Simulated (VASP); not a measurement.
# LuSe (I4/mmm) in VASP: a series of runs

The runs below take LuSe through single point, with PBEsol.

Program: VASP 6.6.1. These are calculated values, not measurements. Logs are shortened: lines on timing, memory, paths and dates and some standing lists are left out, and cuts for length are marked.

**1. The cell of the first run**

The structure is tetragonal, space group I4/mmm (No. 139). Conventional cell: a = 3.961 Å, b = 3.961 Å, c = 5.453 Å, α = 90.00°, β = 90.00°, γ = 90.00°. Within 3.6 Å of Lu (site symmetry 4/mmm) lie 6 Se at 2.73 to 2.80 Å. Se (site symmetry 4/mmm) has 6 Lu at 2.73 to 2.80 Å within 3.6 Å.

**2. Single point, PBEsol (21.39 Å³/atom)**

File INCAR:

```
SYSTEM = LuSe
PREC = Accurate
ENCUT = 520
EDIFF = 1E-7
ISMEAR = 0
SIGMA = 0.15
LREAL = .False.
LASPH = .True.
NELM = 60
ALGO = Normal
ISIF = 2
LWAVE = .False.
LCHARG = .False.
GGA = PS
NBANDS = 22
```

File KPOINTS:

```
regular mesh
0
Gamma
  16 16 16
  0 0 0
```

File POSCAR:

```
LuSe
1.0
    0.0000000000      2.8006423116      2.7267053546
    2.8006423116      0.0000000000      2.7267053546
    2.8006423116      2.8006423116      0.0000000000
Lu Se
1 1
Direct
    0.5000000000      0.5000000000      0.5000000000
    0.0000000000      0.0000000000      0.0000000000
```

Potentials or basis: VASP PAW PBE potentials, release 64 (Lu, Se).

Started as:

```sh
$ cat potpaw_PBE.64/Lu/POTCAR potpaw_PBE.64/Se/POTCAR > POTCAR
$ mpirun -np 1 vasp_std > vasp.out
```

OUTCAR:

```text
SYSTEM = LuSe
   PREC = Accurate
   ENCUT = 520
   EDIFF = 1E-7
   ISMEAR = 0
   LREAL = .False.
   LASPH = .True.
   NELM = 60
   ISIF = 2
   GGA = PS

 ion  position               nearest neighbor table
   1  0.500  0.500  0.500-   2 2.73   2 2.73   2 2.80   2 2.80   2 2.80   2 2.80
   2  0.000  0.000  0.000-   1 2.73   1 2.73   1 2.80   1 2.80   1 2.80   1 2.80

  LATTYP: Found a body centered tetragonal cell.
 ALAT       =     3.9607063404
 C/A-ratio  =     1.3768783243

  Lattice vectors:

 A1 = (   0.0000000000,  -2.8006423116,  -2.7267053546)
 A2 = (   0.0000000000,   2.8006423116,  -2.7267053546)
 A3 = (   2.8006423116,   0.0000000000,   2.7267053546)

Analysis of symmetry for initial positions (statically):
=====================================================================
 Subroutine PRICEL returns:
 Original cell was already a primitive cell.

 Routine SETGRP: Setting up the symmetry group for a
 body centered tetragonal supercell.

 Subroutine GETGRP returns: Found 16 space group operations
 (whereof 16 operations were pure point group operations)
 out of a pool of 16 trial point group operations.

The static configuration has the point symmetry D_4h.

Analysis of symmetry for dynamics (positions and initial velocities):
=====================================================================
 Subroutine PRICEL returns:
 Original cell was already a primitive cell.

 Routine SETGRP: Setting up the symmetry group for a
 body centered tetragonal supercell.

 Subroutine GETGRP returns: Found 16 space group operations
 (whereof 16 operations were pure point group operations)
 out of a pool of 16 trial point group operations.

The dynamic configuration has the point symmetry D_4h.

 Subroutine INISYM returns: Found 16 space group operations
 (whereof 16 operations are pure point group operations),
 and found     1 'primitive' translations

----------------------------------------------------------------------------------------

                                     Primitive cell

  volume of cell :      42.7744

  direct lattice vectors                    reciprocal lattice vectors
     0.000000000  2.800642312  2.726705355    -0.178530474  0.178530474  0.183371481
     2.800642312  0.000000000  2.726705355     0.178530474 -0.178530474  0.183371481
     2.800642312  2.800642312  0.000000000     0.178530474  0.178530474 -0.183371481

  length of vectors
     3.908774674  3.908774674  3.960706340     0.312043844  0.312043844  0.312043844

  position of ions in fractional coordinates (direct lattice)
     0.500000000  0.500000000  0.500000000
     0.000000000  0.000000000  0.000000000

  ion indices of the primitive-cell ions
   primitive index   ion index
                 1           1
                 2           2

----------------------------------------------------------------------------------------

 KPOINTS: regular mesh

Automatic generation of k-mesh.
 Grid dimensions read from file:
 generate k-points for:   16   16   16

 Generating k-lattice:

  Cartesian coordinates                     Fractional coordinates (reciprocal lattice)
    -0.011158155  0.011158155  0.011460718     0.062500000 -0.000000000  0.000000000
     0.011158155 -0.011158155  0.011460718    -0.000000000  0.062500000  0.000000000
     0.011158155  0.011158155 -0.011460718     0.000000000  0.000000000  0.062500000

  Length of vectors
     0.019502740  0.019502740  0.019502740

  Shift w.r.t. Gamma in fractional coordinates (k-lattice)
     0.000000000  0.000000000  0.000000000

 Subroutine IBZKPT returns following result:
 ===========================================

 Found    349 irreducible k-points:

 Following reciprocal coordinates:
            Coordinates               Weight
  0.000000  0.000000  0.000000      1.000000
  0.062500  0.000000  0.000000      8.000000
  0.125000  0.000000  0.000000      8.000000
  0.187500 -0.000000  0.000000      8.000000
  0.250000  0.000000  0.000000      8.000000
  0.312500  0.000000  0.000000      8.000000
[... 16 lines left out ...]
 -0.125000  0.062500  0.000000      8.000000
 -0.062500  0.062500  0.000000      4.000000
 [... further k-points ...]
   k-points           NKPTS =    349   k-points in BZ     NKDIM =    349   number of bands    NBANDS=     22
   number of dos      NEDOS =    301   number of ions     NIONS =      2
   total plane-waves  NPLWV =  27000
   dimension x,y,z NGX =    30 NGY =   30 NGZ =   30
   dimension x,y,z NGXF=    60 NGYF=   60 NGZF=   60
   ions per type =               1   1
   NGX,Y,Z   is equivalent  to a cutoff of  12.76, 12.76, 12.59 a.u.
   NGXF,Y,Z  is equivalent  to a cutoff of  25.52, 25.52, 25.18 a.u.
 SYSTEM =  LuSe
   PREC   = accura    normal or accurate (medium, high low for compatibility)
   ISTART =      0    job   : 0-new  1-cont  2-samecut
   ICHARG =      2    charge: 1-file 2-atom 10-const
   ISPIN  =      1    spin polarized calculation?
   LNONCOLLINEAR =      F non collinear calculations
   LSORBIT =      F    spin-orbit coupling
   LASPH  =      T    aspherical Exc in radial PAW
   ENCUT  =  520.0 eV  38.22 Ry    6.18 a.u.   7.27  7.27  7.36*2*pi/ulx,y,z
   NELM   =     60;   NELMIN=  2; NELMDL= -5     # of ELM steps
   EDIFF  = 0.1E-06   stopping-criterion for ELM
   LREAL  =      F    real-space projection
   EDIFFG = 0.1E-05   stopping-criterion for IOM
   NSW    =      0    number of steps for IOM
   IBRION =     -1    ionic relax: 0-MD 1-quasi-New 2-CG
   NFREE  =      0    steps in history (QN), initial steepest desc. (CG)
   ISIF   =      2    stress and relaxation
   ISYM   =      2    0-nonsym 1-usesym 2-fastsym
   POTIM  = 0.5000    time-step for ionic-motion
   TEBEG  =    0.0;   TEEND  =   0.0 temperature during run
   PSTRESS=    0.0 pullay stress
   NELECT =      31.0000    total number of electrons
   NUPDOWN=      -1.0000    fix difference up-down
   EMIN   =  10.00;   EMAX   =-10.00  energy-range for DOS
   EFERMI =   0.00;   METHOD = LEGACY
   ISMEAR =     0;   SIGMA  =   0.15  broadening in eV -4-tet -1-fermi 0-gaus
   EFERMI_NEDOS =   21; number of points for ismear=-14 and -15
   IALGO  =     38    algorithm
   IMIX   =      4    mixing-type and parameters
     AMIX     =   0.40;   BMIX     =  1.00
     AMIX_MAG =   1.60;   BMIX_MAG =  1.00
  volume/ion in A,a.u.               =      21.39       144.33
  Fermi-wavevector in a.u.,A,eV,Ry     =   1.470509  2.778858 29.421177  2.162395
  Thomas-Fermi vector in A             =   2.585757
   LORBIT       =      0    0 simple, 1 ext, 2 COOP (PROOUT), +10 PAW based schemes
   GGA     = PS    functional components
   LHFCALC =     F    Hartree Fock is set to
   AEXX    =    0.0000 exact exchange contribution
   IVDW    =     0    specifies the selected vdW correction
   LEPSILON=     F    determine dielectric tensor
   LRPA    =     F    only Hartree local field effects (RPA)
 non-spin polarized calculation
 Gauss-broadening in eV      SIGMA  =   0.15
  energy-cutoff  :      520.00
  volume of cell :       42.77
 maximum number of plane-waves:      1187
 NGX is ok and might be reduce to    30
   NGX = 15   NGY = 15   NGZ = 15

 number of electron      30.9999988 magnetization

 Free energy of the ion-electron system (eV)
  ---------------------------------------------------
  ext. energy  EPLUGINS =         0.00000000
  ---------------------------------------------------
  free energy    TOTEN  =       -12.02187737 eV

  energy without entropy =      -12.01129843  energy(sigma->0) =      -12.01658790

 E-fermi :   5.8322     XC(G=0): -11.3137

 val. band max:        5.8142421667   @ k =  -0.1250   0.0000   0.0625
 cond. band min:       5.8375518410   @ k =   0.4375   0.0625   0.1875
 fundamental gap:      0.0233096742
 Fermi energy:         5.8322163739

 k-point     1 :       0.0000    0.0000    0.0000
  band No.  band energies     occupation
      1     -51.4604      2.00000
      2     -22.1317      2.00000
      3     -22.1314      2.00000
      4     -22.1314      2.00000
      5     -10.0894      2.00000
      6      -0.3669      2.00000
[... 14 lines left out ...]
     21       6.7440      0.00000
     22      12.3563      0.00000

 k-point     2 :       0.0625    0.0000    0.0000
  band No.  band energies     occupation
      1     -51.4602      2.00000
      2     -22.1397      2.00000
      3     -22.1321      2.00000
      4     -22.1320      2.00000
      5     -10.0462      2.00000
      6      -0.3740      2.00000
[... 14 lines left out ...]
     21       6.9933      0.00000
     22      12.5460      0.00000

 k-point     3 :       0.1250    0.0000    0.0000
  band No.  band energies     occupation
      1     -51.4596      2.00000
      2     -22.1629      2.00000
      3     -22.1343      2.00000
      4     -22.1331      2.00000
      5      -9.9204      2.00000
      6      -0.4034      2.00000
[... 14 lines left out ...]
     21       7.6838      0.00000
     22      13.0687      0.00000

 k-point     4 :       0.1875   -0.0000    0.0000
  band No.  band energies     occupation
      1     -51.4587      2.00000
      2     -22.1972      2.00000
      3     -22.1376      2.00000
      4     -22.1349      2.00000
      5      -9.7246      2.00000
      6      -0.4744      2.00000
[... 14 lines left out ...]
     21       8.6280      0.00000
     22      13.6757      0.00000

 k-point     5 :       0.2500    0.0000    0.0000
  band No.  band energies     occupation
      1     -51.4576      2.00000
      2     -22.2372      2.00000
      3     -22.1414      2.00000
      4     -22.1369      2.00000
      5      -9.4799      2.00000
      6      -0.6635      2.00000
[... 14 lines left out ...]
     21       9.5711      0.00000
     22      13.4922      0.00000

 k-point     6 :       0.3125    0.0000    0.0000
  band No.  band energies     occupation
      1     -51.4566      2.00000
      2     -22.2766      2.00000
      3     -22.1452      2.00000
      4     -22.1390      2.00000
      5      -9.2166      2.00000
      6      -1.0745      2.00000
[... 14 lines left out ...]
     21      10.2840      0.00000
     22      13.1161      0.00000

 k-point     7 :       0.3750   -0.0000    0.0000
  band No.  band energies     occupation
      1     -51.4557      2.00000
      2     -22.3096      2.00000
      3     -22.1485      2.00000
      4     -22.1407      2.00000
      5      -8.9748      2.00000
      6      -1.5456      2.00000
[... 324 lines left out ...]
      6      -1.2007      2.00000
[... 14 lines left out ...]
     21      10.7695      0.00000
     22      13.0683      0.00000

 k-point    21 :      -0.2500    0.0625    0.0000
  band No.  band energies     occupation
      1     -51.4572      2.00000
      2     -22.2475      2.00000
      3     -22.1469      2.00000
      4     -22.1400      2.00000
      5      -9.3924      2.00000
      6      -0.7705      2.00000
[... 14 lines left out ...]
     21       9.7760      0.00000
     22      13.1823      0.00000

 k-point    22 :      -0.1875    0.0625    0.0000
  band No.  band energies     occupation
      1     -51.4582      2.00000
      2     -22.2085      2.00000
      3     -22.1443      2.00000
      4     -22.1361      2.00000
      5      -9.6363      2.00000
      6      -0.5220      2.00000
[... 14 lines left out ...]
     21       8.9999      0.00000
     22      13.7777      0.00000

 k-point    23 :      -0.1250    0.0625    0.0000
  band No.  band energies     occupation
      1     -51.4592      2.00000
      2     -22.1736      2.00000
      3     -22.1411      2.00000
      4     -22.1333      2.00000
      5      -9.8406      2.00000
      6      -0.4252      2.00000
[... 14 lines left out ...]
     21       8.0327      0.00000
     22      13.4081      0.00000

 k-point    24 :      -0.0625    0.0625    0.0000
  band No.  band energies     occupation
      1     -51.4598      2.00000
      2     -22.1492      2.00000
      3     -22.1369      2.00000
      4     -22.1319      2.00000
      5      -9.9821      2.00000
      6      -0.3860      2.00000
[... 14 lines left out ...]
     21       7.1474      0.00000
     22      12.8326      0.00000

 [... further k-points ...]

------------------------ aborting loop because EDIFF is reached ----------------------------------------

  FORCE on cell =-STRESS in cart. coord.  units (eV):
  Direction    XX          YY          ZZ          XY          YZ          ZX
  --------------------------------------------------------------------------------------
  -------------------------------------------------------------------------------------
  Total       -0.3715269     -0.3715269      1.2559942      0.0000000      0.0000000      0.0000000
  in kB      -13.9160956    -13.9160956     47.0451331      0.0000000      0.0000000      0.0000000
  external PRESSURE =       6.4043140 kB  Pullay stress =       0.0000000 kB

 VOLUME and BASIS-vectors are now :
 -----------------------------------------------------------------------------
  energy-cutoff  :      520.00
  volume of cell :       42.77
      direct lattice vectors                 reciprocal lattice vectors
     0.000000000  2.800642312  2.726705355    -0.178530474  0.178530474  0.183371481
     2.800642312  0.000000000  2.726705355     0.178530474 -0.178530474  0.183371481
     2.800642312  2.800642312  0.000000000     0.178530474  0.178530474 -0.183371481

 POSITION                                       TOTAL-FORCE (eV/Angst)
 -----------------------------------------------------------------------------------
      2.80064      2.80064      2.72671         0.000000      0.000000      0.000000
      0.00000      0.00000      0.00000        -0.000000      0.000000     -0.000000
 -----------------------------------------------------------------------------------
    total drift:                                0.000000     -0.000000      0.000000

  FREE ENERGIE OF THE ION-ELECTRON SYSTEM (eV)
  ---------------------------------------------------
  free  energy   TOTEN  =       -12.0218773748 eV

  energy  without entropy=      -12.0112984328  energy(sigma->0) =      -12.01658790
```

It took 3.8 min on 1 thread of AMD EPYC 9R45 (Zen 5), shared host; peak memory 0.44 GiB.

Results:

```yaml
Free_energy: -12.0219 eV
Pressure: 0.6 GPa
Band_gap_on_the_k_mesh: zero (an odd number of electrons rules out a gap without spin polarisation)
```

Levels at points of the mesh, in eV from the Fermi level:
```tsv
k point	band 13	band 14	band 15	band 16	band 17	band 18	band 19	band 20
(0.00, 0.00, 0.00)	-2.93	-2.93	-2.85	-0.34	-0.34	-0.09	0.20	0.60
(0.50, 0.00, 0.00)	-6.01	-5.21	-5.21	1.60	2.61	2.71	2.80	5.43
(0.50, 0.50, 0.00)	-5.97	-4.13	-4.13	-2.47	1.13	2.04	3.80	3.80
(0.50, 0.00, 0.50)	-6.01	-3.99	-3.98	-2.46	1.17	1.97	3.73	3.92
```

Caveat: the stress differs along the axes, from -1 to 5 GPa; the PAW data sets were made with another functional, which shifts forces and pressure a little; spin-orbit coupling is left out, which moves the levels of the heavy elements.

**3. Single point, PBEsol (21.39 Å³/atom)**

File INCAR:

```
SYSTEM = LuSe
PREC = Accurate ; ENCUT = 520
EDIFF = 1E-6 ; ISMEAR = 0
SIGMA = 0.15 ; LREAL = .FALSE.
LASPH = .TRUE. ; NELM = 60
ALGO = Normal ; ISIF = 2
LWAVE = .FALSE. ; LCHARG = .FALSE.
GGA = PS ; NBANDS = 22
```

File KPOINTS:

```
Automatic mesh
0
G
  16 16 16
  0 0 0
```

File POSCAR:

```
LuSe
1.0
    0.0000000000      2.7511456998      2.8257017483
    2.7511456998      0.0000000000      2.8257017483
    2.7511456998      2.7511456998      0.0000000000
Lu Se
1 1
Direct
    0.5000000000      0.5000000000      0.5000000000
    0.0000000000      0.0000000000      0.0000000000
```

Potentials or basis: VASP PAW PBE potentials, release 64 (Lu, Se).

Started as:

```sh
$ cat potpaw_PBE.64/Lu/POTCAR potpaw_PBE.64/Se/POTCAR > POTCAR
$ mpirun -np 1 vasp_std > vasp.out
```

Run time: 3.5 min. Hardware: 1 thread of AMD EPYC 9R45 (Zen 5), shared host; peak memory 0.43 GiB.

It converged, with:

- Free energy: -12.0226 eV
- Pressure: 0.6 GPa
- Band gap on the k mesh: zero (an odd number of electrons rules out a gap without spin polarisation)

Stress tensor (GPa, compression positive):
```
 2.49  0.00  0.00
 0.00  2.49  0.00
 0.00  0.00 -3.14
```

Levels at points of the mesh, in eV from the Fermi level:
| k point | band 12 | band 13 | band 14 | band 15 | band 16 | band 17 | band 18 | band 19 | band 20 | band 21 |
| --- | --- | --- | --- | --- | --- | --- | --- | --- | --- | --- |
| (0.00, 0.00, 0.00) | -6.01 | -2.95 | -2.88 | -2.88 | -0.43 | -0.17 | -0.17 | 0.17 | 0.75 | 0.79 |
| (0.50, 0.00, 0.00) | -6.01 | -6.01 | -5.21 | -5.21 | 1.60 | 2.63 | 2.69 | 2.80 | 5.44 | 5.77 |
| (0.50, 0.50, 0.00) | -6.04 | -6.01 | -3.94 | -3.94 | -2.46 | 1.23 | 1.92 | 3.84 | 3.84 | 4.21 |
| (0.50, 0.00, 0.50) | -6.01 | -6.01 | -4.09 | -4.07 | -2.46 | 1.13 | 2.03 | 3.69 | 3.92 | 4.32 |

Caveat: the stress differs along the axes, from -3 to 2 GPa; the PAW data sets were made with another functional, which shifts forces and pressure a little; spin-orbit coupling is left out, which moves the levels of the heavy elements.

**4. Single point, PBEsol (21.39 Å³/atom)**

Edit INCAR of step 3 so:

```diff
@@ -4,3 +4,3 @@
 SIGMA = 0.15 ; LREAL = .FALSE.
-LASPH = .TRUE. ; NELM = 60
+LASPH = .TRUE. ; NELM = 100
 ALGO = Normal ; ISIF = 2
```

KPOINTS is that of step 3.

File POSCAR:

```
LuSe
1.0
    0.0000000000      2.7389335642      2.8509559469
    2.7389335642      0.0000000000      2.8509559469
    2.7389335642      2.7389335642      0.0000000000
Lu Se
1 1
Direct
    0.5000000000      0.5000000000      0.5000000000
    0.0000000000      0.0000000000      0.0000000000
```

Started as:

```sh
$ cat potpaw_PBE.64/Lu/POTCAR potpaw_PBE.64/Se/POTCAR > POTCAR
$ mpirun -np 1 vasp_std > vasp.out
```

Run time: 2.7 min. Hardware: 1 thread of Intel Xeon 6975P-C (Granite Rapids), shared host; peak memory 0.46 GiB.

It converged, with:

```yaml
Free_energy: -12.0061 eV
Pressure: 0.9 GPa
Band_gap_on_the_k_mesh: zero (an odd number of electrons rules out a gap without spin polarisation)
```

Stress tensor (GPa, compression positive):
```
 3.61  0.00  0.00
 0.00  3.61  0.00
 0.00  0.00 -4.65
```

Levels at points of the mesh, in eV from the Fermi level:
| k point | band 14 | band 15 | band 16 | band 17 | band 18 | band 19 |
| --- | --- | --- | --- | --- | --- | --- |
| (0.00, 0.00, 0.00) | -2.87 | -2.87 | -0.51 | -0.13 | -0.13 | 0.03 |
| (0.50, 0.00, 0.00) | -5.22 | -5.21 | 1.59 | 2.63 | 2.67 | 2.83 |
| (0.50, 0.50, 0.00) | -3.90 | -3.90 | -2.46 | 1.26 | 1.89 | 3.83 |
| (0.50, 0.00, 0.50) | -4.12 | -4.09 | -2.47 | 1.10 | 2.06 | 3.62 |

Caveat: the stress differs along the axes, from -5 to 4 GPa; the PAW data sets were made with another functional, which shifts forces and pressure a little; spin-orbit coupling is left out, which moves the levels of the heavy elements.

**5. Overview**

```csv
cell,gap on the mesh (eV),pressure (GPa)
"a = 3.909, b = 3.909, c = 3.961 Å, angles 59.6, 59.6, 60.9°, 2 atoms",none,0.6
"a = 3.944, b = 3.944, c = 3.891 Å, angles 60.4, 60.4, 59.1°, 2 atoms",none,0.6
"a = 3.953, b = 3.953, c = 3.873 Å, angles 60.7, 60.7, 58.7°, 2 atoms",none,0.9
```

Alike in all rows: task single point; level PBEsol; potentials or basis VASP PAW PBE potentials, release 64 (Lu, Se); no spin polarisation; k mesh 16 × 16 × 16; cutoff (eV) 520; smearing gaussian 0.15 eV.

Caveats: the PAW data sets were made with another functional, which shifts forces and pressure a little; spin-orbit coupling is left out, which moves the levels of the heavy elements; the stress differs along the axes, from -1 to 5 GPa (at least some runs); the stress differs along the axes, from -3 to 2 GPa (at least some runs); the stress differs along the axes, from -5 to 4 GPa (at least some runs).

Absolute energies hang on the potentials; compare differences alone.

The gap in the log of VASP goes by the Fermi energy; the results here count the filled bands.